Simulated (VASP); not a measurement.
Data:

```xyz
2
Lattice="3.1545 0.0000 0.0000 0.0000 3.0999 0.0000 0.0000 0.0000 3.1546" Properties=species:S:1:pos:R:3 pbc="T T T"
Zn     1.5773     1.5500     1.5773
Au     0.0632     0.0000     0.0000
```

Calculation: PBE GGA, VASP's PBE PAW potentials (set 64) (plane waves; VASP). Settings: 400 eV cut-off, 10×11×10 Γ-centred mesh, first-order Methfessel-Paxton smearing of 0.10 eV, potentials Zn Au.

### Question
Give the force on each atom (eV/Å).

### Answer

| atom | Fx | Fy | Fz |
|---|---|---|---|
| Zn1 | 0.261 | 0.000 | 0.000 |
| Au2 | -0.261 | 0.000 | 0.000 |

### Question
Give the stress tensor in GPa (positive for a compressed cell).

### Answer

```
6.35  0.00  0.00
0.00  5.77  0.00
0.00  0.00  6.59
```
The pressure is its mean diagonal, 6.24 GPa.

The compound is AuZn in the CsCl type structure. The cell was not relaxed at this level, atoms are displaced from their ideal sites. The electron count is odd and the run is not spin-polarised, which forces a metal.
